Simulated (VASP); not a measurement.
Calculation: PBEsol GGA, VASP's PBE PAW potentials (set 64) (plane waves; VASP).

Input for VASP

File KPOINTS:
```
Automatic mesh
0
Gamma
8 8 5
0 0 0
```

**INCAR**
```
LASPH = .True.   # aspherical one-centre terms
PREC = Accurate
EDIFF = 1E-6
NELM = 100
LWAVE = .False.
IBRION = 2   # conjugate gradients
GGA = PS
EDIFFG = -0.02   # ionic stop
SYSTEM = ZnO
ISIF = 3
NSW = 40
SIGMA = 0.05
LREAL = .False.
ALGO = Normal   # blocked Davidson
ENCUT = 620
PSTRESS = 200
LMAXMIX = 4   # l cut-off of mixed one-centre charges
ISMEAR = 0   # Gaussian
LCHARG = .False.
```

**POSCAR**
```
ZnO
1
    1.5860530148    -2.7471248362     0.0000000000
    1.5860530148     2.7471248362     0.0000000000
    0.0000000000     0.0000000000     5.1194371818
Zn O
2 2
Direct
  0.6666670000   0.3333330000   0.5015075395
  0.3333330000   0.6666670000   0.0015075395
  0.6666670000   0.3333330000   0.8804924605
  0.3333330000   0.6666670000   0.3804924605
```

POTCAR, in this order: Zn O (PBE.64 set). Program: vasp_std.

The run wrote:

OUTCAR:
```
 ion  position               nearest neighbor table
   1  0.667  0.333  0.502-   4 1.93   4 1.93   4 1.93   3 1.94
   2  0.333  0.667  0.002-   3 1.93   3 1.93   3 1.93   4 1.94
   3  0.667  0.333  0.880-   2 1.93   2 1.93   2 1.93   1 1.94
   4  0.333  0.667  0.380-   1 1.93   1 1.93   1 1.93   2 1.94
  LATTYP: Found a hexagonal cell.
 ALAT       =     3.1721064029
 C/A-ratio  =     1.6138920110
 Subroutine PRICEL returns:
 Original cell was already a primitive cell.
 Subroutine GETGRP returns: Found 12 space group operations
The static configuration has the point symmetry C_3v.
 The point group associated with its full space group is C_6v.
The dynamic configuration has the point symmetry C_3v.
 Subroutine INISYM returns: Found 12 space group operations
 Subroutine IBZKPT returns following result:
 Found     30 irreducible k-points:

 Following reciprocal coordinates:
            Coordinates               Weight
  0.000000  0.000000  0.000000      1.000000
  0.125000 -0.000000  0.000000      6.000000
  0.250000 -0.000000  0.000000      6.000000
  0.375000 -0.000000  0.000000      6.000000
  0.500000 -0.000000  0.000000      3.000000
  0.125000  0.125000  0.000000      6.000000
  0.250000  0.125000  0.000000     12.000000
  0.375000  0.125000  0.000000     12.000000
  0.250000  0.250000  0.000000      6.000000
  0.375000  0.250000  0.000000      6.000000
  0.000000  0.000000  0.200000      2.000000
  0.125000 -0.000000  0.200000     12.000000
  0.250000 -0.000000  0.200000     12.000000
  0.375000 -0.000000  0.200000     12.000000
  0.500000 -0.000000  0.200000      6.000000
  0.125000  0.125000  0.200000     12.000000
  0.250000  0.125000  0.200000     24.000000
  0.375000  0.125000  0.200000     24.000000
  0.250000  0.250000  0.200000     12.000000
  0.375000  0.250000  0.200000     12.000000
  0.000000  0.000000  0.400000      2.000000
  0.125000 -0.000000  0.400000     12.000000
  0.250000 -0.000000  0.400000     12.000000
  0.375000 -0.000000  0.400000     12.000000
  0.500000 -0.000000  0.400000      6.000000
  0.125000  0.125000  0.400000     12.000000
  0.250000  0.125000  0.400000     24.000000
  0.375000  0.125000  0.400000     24.000000
  0.250000  0.250000  0.400000     12.000000
  0.375000  0.250000  0.400000     12.000000
   k-points           NKPTS =     30   k-points in BZ     NKDIM =     30   number of bands    NBANDS=     22
   number of dos      NEDOS =    301   number of ions     NIONS =      4
   total plane-waves  NPLWV =  32928
   dimension x,y,z NGX =    28 NGY =   28 NGZ =   42
   dimension x,y,z NGXF=    56 NGYF=   56 NGZF=   84
   ions per type =               2   2
   PREC   = accura    normal or accurate (medium, high low for compatibility)
   ISTART =      0    job   : 0-new  1-cont  2-samecut
   ICHARG =      2    charge: 1-file 2-atom 10-const
   ISPIN  =      1    spin polarized calculation?
   LNONCOLLINEAR =      F non collinear calculations
   LSORBIT =      F    spin-orbit coupling
   INIWAV =      1    electr: 0-lowe 1-rand  2-diag
   ENCUT  =  620.0 eV  45.57 Ry    6.75 a.u.   6.44  6.44 10.39*2*pi/ulx,y,z
   NELM   =    100;   NELMIN=  2; NELMDL= -5     # of ELM steps
   EDIFF  = 0.1E-05   stopping-criterion for ELM
   LREAL  =      F    real-space projection
   NLSPLINE    = F    spline interpolate recip. space projectors
   LMAXMIX     =    4 max onsite mixed and CHGCAR
   VOSKOWN=      0    Vosko Wilk Nusair interpolation
   EDIFFG = -.2E-01   stopping-criterion for IOM
   NSW    =     40    number of steps for IOM
   NBLOCK =      1;   KBLOCK =     40    inner block; outer block
   IBRION =      2    ionic relax: 0-MD 1-quasi-New 2-CG
   NFREE  =      1    steps in history (QN), initial steepest desc. (CG)
...
```

**OSZICAR**
```
       N       E                     dE             d eps       ncg     rms          rms(c)
DAV:   1     0.304921963450E+03    0.30492E+03   -0.21051E+04  1336   0.274E+03
DAV:   2     0.102182695037E+02   -0.29470E+03   -0.28372E+03  1392   0.477E+02
DAV:   3    -0.214935722828E+02   -0.31712E+02   -0.31486E+02  1560   0.163E+02
DAV:   4    -0.221441363060E+02   -0.65056E+00   -0.64993E+00  1434   0.243E+01
DAV:   5    -0.221491186532E+02   -0.49823E-02   -0.49821E-02  1542   0.207E+00    0.162E+01
DAV:   6    -0.192285256893E+02    0.29206E+01   -0.98970E+00  2344   0.700E+01    0.106E+01
DAV:   7    -0.193703762909E+02   -0.14185E+00   -0.23426E+00  1352   0.181E+01    0.609E+00
DAV:   8    -0.193786745734E+02   -0.82983E-02   -0.67620E-01  1992   0.841E+00    0.168E+00
DAV:   9    -0.193263636951E+02    0.52311E-01   -0.14672E-01  2116   0.720E+00    0.338E-01
DAV:  10    -0.193290008768E+02   -0.26372E-02   -0.48564E-02  1356   0.173E+00    0.147E-01
DAV:  11    -0.193288307044E+02    0.17017E-03   -0.19591E-03  1868   0.827E-01    0.348E-02
DAV:  12    -0.193288620616E+02   -0.31357E-04   -0.26958E-04  1552   0.339E-01    0.141E-02
DAV:  13    -0.193288647361E+02   -0.26745E-05   -0.18392E-05  1512   0.907E-02    0.732E-03
DAV:  14    -0.193288654401E+02   -0.70401E-06   -0.27772E-06  1280   0.228E-02
   1 F= -.13759987E+02 E0= -.13759987E+02  d E =-.137600E+02
       N       E                     dE             d eps       ncg     rms          rms(c)
DAV:   1    -0.233488112826E+02   -0.40199E+01   -0.60992E+01  1542   0.155E+02    0.163E+01
DAV:   2    -0.191725086826E+02    0.41763E+01   -0.18816E+01  1558   0.950E+01    0.582E+00
DAV:   3    -0.188810136774E+02    0.29150E+00   -0.87787E-01  1716   0.153E+01    0.292E+00
DAV:   4    -0.187586283801E+02    0.12239E+00   -0.36399E-02  2056   0.820E+00    0.929E-01
DAV:   5    -0.187467746299E+02    0.11854E-01   -0.17563E-02  2250   0.288E+00    0.910E-02
DAV:   6    -0.187471020395E+02   -0.32741E-03   -0.50125E-03  1382   0.971E-01    0.682E-02
DAV:   7    -0.187471118797E+02   -0.98403E-05   -0.76803E-04  1570   0.283E-01    0.373E-02
DAV:   8    -0.187471311887E+02   -0.19309E-04   -0.79905E-05  1966   0.170E-01    0.394E-02
DAV:   9    -0.187471037855E+02    0.27403E-04   -0.60015E-05  1564   0.731E-02    0.993E-03
DAV:  10    -0.187471033319E+02    0.45356E-06   -0.17379E-05  1548   0.368E-02    0.265E-03
DAV:  11    -0.187471033432E+02   -0.11238E-07   -0.56789E-07   696   0.795E-03
   2 F= -.13729271E+02 E0= -.13729271E+02  d E =0.307165E-01
       N       E                     dE             d eps       ncg     rms          rms(c)
DAV:   1    -0.203460008481E+02   -0.15989E+01   -0.18214E+01  1512   0.901E+01    0.786E+00
DAV:   2    -0.192823412880E+02    0.10637E+01   -0.34617E+00  1632   0.430E+01    0.343E+00
DAV:   3    -0.191757205064E+02    0.10662E+00   -0.14567E-01  1860   0.969E+00    0.184E+00
DAV:   4    -0.191394782898E+02    0.36242E-01   -0.51675E-02  2158   0.394E+00    0.263E-01
DAV:   5    -0.191393453096E+02    0.13298E-03   -0.10566E-02  1350   0.105E+00    0.175E-01
DAV:   6    -0.191389431307E+02    0.40218E-03   -0.25018E-03  1508   0.397E-01    0.255E-02
DAV:   7    -0.191389671043E+02   -0.23974E-04   -0.14210E-04  1446   0.116E-01    0.310E-02
DAV:   8    -0.191389624804E+02    0.46239E-05   -0.20723E-05  1936   0.925E-02    0.786E-03
DAV:   9    -0.191389629350E+02   -0.45463E-06   -0.54870E-06  1338   0.234E-02
   3 F= -.13828521E+02 E0= -.13828521E+02  d E =-.685343E-01
```

File OUTCAR:
```
------------------------ aborting loop because EDIFF is reached ----------------------------------------
  FORCE on cell =-STRESS in cart. coord.  units (eV):
  Direction    XX          YY          ZZ          XY          YZ          ZX
  --------------------------------------------------------------------------------------
  Total        5.2878546      5.2878563      5.2819579      0.0000000     -0.0000000      0.0000000
  in kB      199.1493409    199.1494053    198.9272637      0.0000000     -0.0000000      0.0000000
  external PRESSURE =      -0.9246633 kB  Pullay stress =     200.0000000 kB
  volume of cell :       42.54
      direct lattice vectors                 reciprocal lattice vectors
     1.561130295 -2.703957426  0.000000000     0.320280762 -0.184914154 -0.000000000
     1.561130295  2.703957426  0.000000000     0.320280762  0.184914154  0.000000000
     0.000000000 -0.000000000  5.038975120     0.000000000  0.000000000  0.198453054
  FREE ENERGIE OF THE ION-ELECTRON SYSTEM (eV)
  ---------------------------------------------------
  free  energy   TOTEN  =       -19.1389629350 eV

  energy  without entropy=      -19.1389629350  energy(sigma->0) =      -19.13896294
  enthalpy is  TOTEN    =       -13.8285214980 eV   P V=        5.3104414370

 reached required accuracy - stopping structural energy minimisation
```
(Selected blocks of OUTCAR.)

CONTCAR:
```
ZnO
   1.00000000000000
     1.5611302950093418   -2.7039574255960344    0.0000000000000000
     1.5611302950093418    2.7039574255960344    0.0000000000000000
     0.0000000000000000   -0.0000000000000000    5.0389751197736423
  Zn              O
     2     2
Direct
     0.6666669999999968    0.3333330000000032    0.5015228998319936
     0.3333330000000032    0.6666669999999968    0.0015228998319935
     0.6666669999999968    0.3333330000000032    0.8804771001680043
     0.3333330000000032    0.6666669999999968    0.3804771001680044
```

Energy and stress use the plane-wave basis of the starting cell.

The compound is ZnO in the wurtzite structure. This run relaxes it under an external pressure of 20 GPa. Symmetry was kept, so distortions that lower it aren't found.
